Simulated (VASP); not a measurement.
These are PW91 GGA, VASP's PBE PAW potentials (set 64) (plane waves; VASP 6.6.1) values and carry that method's errors.

VASP input:

INCAR:
```
! general
SYSTEM =Cu3Au
PREC   =Accurate
ENCUT  =520
LREAL  =.False.
LASPH  =.True.

! electronic loop
EDIFF  =1E-7
NELM   =100
ALGO   =Normal
LMAXMIX=6

! smearing
ISMEAR =1
SIGMA  =0.1

! functional
GGA    =91

! ions
ISIF   =2

! output
LWAVE  =.False.
LCHARG =.False.
```

File POSCAR:
```
Cu3Au
1
    3.7859875117     0.0000000000     0.0000000000
    0.0000000000     3.7859875117     0.0000000000
    0.0000000000     0.0000000000     3.7859875117
Cu Au
3 1
Direct
  0.0000000000   0.5000000000   0.5000000000
  0.5000000000   0.0000000000   0.5000000000
  0.5000000000   0.5000000000   0.0000000000
  0.0000000000   0.0000000000   0.0000000000
```

KPOINTS:
```
Automatic mesh
0
Gamma
8 8 8
0 0 0
```

POTCAR, in this order: Cu Au (PBE.64 set). Program: vasp_std.

What VASP printed:

File OSZICAR:
```
       N       E                     dE             d eps       ncg     rms          rms(c)
DAV:   1     0.358928970538E+03    0.35893E+03   -0.20592E+04  1876   0.270E+03
DAV:   2     0.195660922348E+02   -0.33936E+03   -0.33031E+03  1824   0.445E+02
DAV:   3    -0.160561856252E+02   -0.35622E+02   -0.33868E+02  2432   0.179E+02
DAV:   4    -0.172426998503E+02   -0.11865E+01   -0.11639E+01  2548   0.355E+01
DAV:   5    -0.172628852684E+02   -0.20185E-01   -0.19989E-01  2638   0.328E+00    0.149E+01
DAV:   6    -0.156774187115E+02    0.15855E+01   -0.25954E+01  2108   0.113E+02    0.712E+00
DAV:   7    -0.146567841211E+02    0.10206E+01   -0.65576E+00  2264   0.834E+01    0.458E+00
DAV:   8    -0.146391575608E+02    0.17627E-01   -0.40304E-01  2658   0.886E+00    0.298E+00
DAV:   9    -0.146363179183E+02    0.28396E-02   -0.23227E-01  2794   0.116E+01    0.162E+00
DAV:  10    -0.146146880267E+02    0.21630E-01   -0.10993E-01  2954   0.891E+00    0.178E-01
DAV:  11    -0.146153558412E+02   -0.66781E-03   -0.10475E-02  2658   0.128E+00    0.176E-01
DAV:  12    -0.146152254749E+02    0.13037E-03   -0.28743E-04  2688   0.197E-01    0.701E-02
DAV:  13    -0.146151887506E+02    0.36724E-04   -0.16789E-04  2642   0.136E-01    0.105E-02
DAV:  14    -0.146151890114E+02   -0.26076E-06   -0.13853E-05  2024   0.419E-02    0.615E-03
DAV:  15    -0.146151890587E+02   -0.47346E-07   -0.22599E-07  1412   0.854E-03
   1 F= -.14615189E+02 E0= -.14614996E+02  d E =-.579719E-03
```

**OUTCAR**
```
------------------------ aborting loop because EDIFF is reached ----------------------------------------
  FORCE on cell =-STRESS in cart. coord.  units (eV):
  Direction    XX          YY          ZZ          XY          YZ          ZX
  --------------------------------------------------------------------------------------
  Total        0.1798516      0.1798516      0.1798516      0.0000000      0.0000000      0.0000000
  in kB        5.3099126      5.3099126      5.3099126      0.0000000      0.0000000      0.0000000
  external PRESSURE =       5.3099126 kB  Pullay stress =       0.0000000 kB
  volume of cell :       54.27
      direct lattice vectors                 reciprocal lattice vectors
     3.785987512  0.000000000  0.000000000     0.264131880  0.000000000  0.000000000
     0.000000000  3.785987512  0.000000000     0.000000000  0.264131880  0.000000000
     0.000000000  0.000000000  3.785987512     0.000000000  0.000000000  0.264131880
  FREE ENERGIE OF THE ION-ELECTRON SYSTEM (eV)
  ---------------------------------------------------
  free  energy   TOTEN  =       -14.6151890587 eV

  energy  without entropy=      -14.6146093397  energy(sigma->0) =      -14.61499582
```
(Selected blocks of OUTCAR.)

The compound is Cu3Au in the L1_2 structure. It was relaxed first.
